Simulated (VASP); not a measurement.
## BeSnP2 in VASP 6.6.1, single-point calculation

INCAR

```
LASPH = .TRUE.
PREC = Accurate
ENCUT = 520
SIGMA = 0.02
ISIF = 2
LWAVE = .FALSE.
ISMEAR = -1
LCHARG = .FALSE.
EDIFF = 1E-7
NBANDS = 25
NSW = 0
LREAL = .FALSE.
GGA = PE
NELM = 120
IBRION = -1
```

KPOINTS

```
KPOINTS created by Atomic Simulation Environment
0
Gamma
8 8 8
0 0 0
```

POSCAR

```
Be Sn P
 1.0000000000000000
     1.8229103849023853    1.0524578014152892    6.4386776407027240
    -1.8229103849023853    1.0524578014152892    6.4386776407027240
     0.0000000000000000   -2.1049156028805784    6.4386776406945510
 Be  Sn  P
   1   1   2
Cartesian
  1.8229103849023853  1.0524578014149497  6.5698080556801415
 -0.0000000000000000 -0.0000000000245145  9.4703999926134657
  0.0000000000000000 -0.0000000000181534  7.0129405925618684
  0.0000000000000001 -0.0000000000444932 17.1885866135222471
```

The recommended PBE PAW datasets give the neutral cell 26 valence electrons.

Command

```
mpirun -np 1 vasp_std
```

**Question.** How does this run end, and what does it give?

**Answer.** It converged. Results: gap between bands v and c on the k mesh 0.04 eV; least direct gap on the k mesh 0.78 eV; pressure 8.1 GPa; largest force 0.34 eV/Å. Band v is the last that the valence electrons fill when counted band by band, and c is the next.

OSZICAR

```
N       E                     dE             d eps       ncg     rms          rms(c)
DAV:   1     0.186041632850E+03    0.18604E+03   -0.11886E+04  3453   0.123E+03
DAV:   2     0.329414891162E+01   -0.18275E+03   -0.17133E+03  3363   0.356E+02
DAV:   3    -0.188549748667E+02   -0.22149E+02   -0.21720E+02  4165   0.972E+01
DAV:   4    -0.196110856012E+02   -0.75611E+00   -0.75491E+00  3986   0.186E+01
DAV:   5    -0.196281802775E+02   -0.17095E-01   -0.17092E-01  4356   0.307E+00    0.698E+00
DAV:   6    -0.188119953460E+02    0.81618E+00   -0.96608E-01  4985   0.776E+00    0.451E+00
DAV:   7    -0.186564988580E+02    0.15550E+00   -0.54619E-01  4328   0.357E+00    0.161E+00
DAV:   8    -0.186599049448E+02   -0.34061E-02   -0.89396E-02  4042   0.155E+00    0.653E-01
DAV:   9    -0.186604009844E+02   -0.49604E-03   -0.59540E-03  4145   0.406E-01    0.271E-01
DAV:  10    -0.186606104381E+02   -0.20945E-03   -0.83667E-04  3941   0.136E-01    0.105E-01
DAV:  11    -0.186607538322E+02   -0.14339E-03   -0.16625E-04  4107   0.617E-02    0.376E-02
DAV:  12    -0.186607805840E+02   -0.26752E-04   -0.24832E-05  4086   0.263E-02    0.229E-02
DAV:  13    -0.186607833093E+02   -0.27253E-05   -0.48194E-06  4106   0.104E-02    0.444E-03
DAV:  14    -0.186607837336E+02   -0.42429E-06   -0.61097E-07  4107   0.363E-03    0.222E-03
DAV:  15    -0.186607838970E+02   -0.16340E-06   -0.73175E-08  2898   0.131E-03    0.121E-03
DAV:  16    -0.186607838196E+02    0.77434E-07   -0.28919E-08  2703   0.972E-04
   1 F= -.18660784E+02 E0= -.18660656E+02  d E =-.254671E-03
```

Standard output (part)

```
POSCAR found type information on POSCAR BeSnP
 POSCAR found :  3 types and       4 ions
 LDA part: xc-table for (Slater+PW92), standard interpolation
 POSCAR, INCAR and KPOINTS ok, starting setup
 WAVECAR not read
 entering main loop
```

On sound settings PBE gives a gap of 0.04 eV on its mesh and a pressure of 8.1 GPa for the intended cell.

Time and hardware: the VASP run behind this (4 atoms in its input) needed 4.1 min (wall time) on one MPI rank of Intel Xeon Platinum 8488C. The host was shared, so the time is rough.
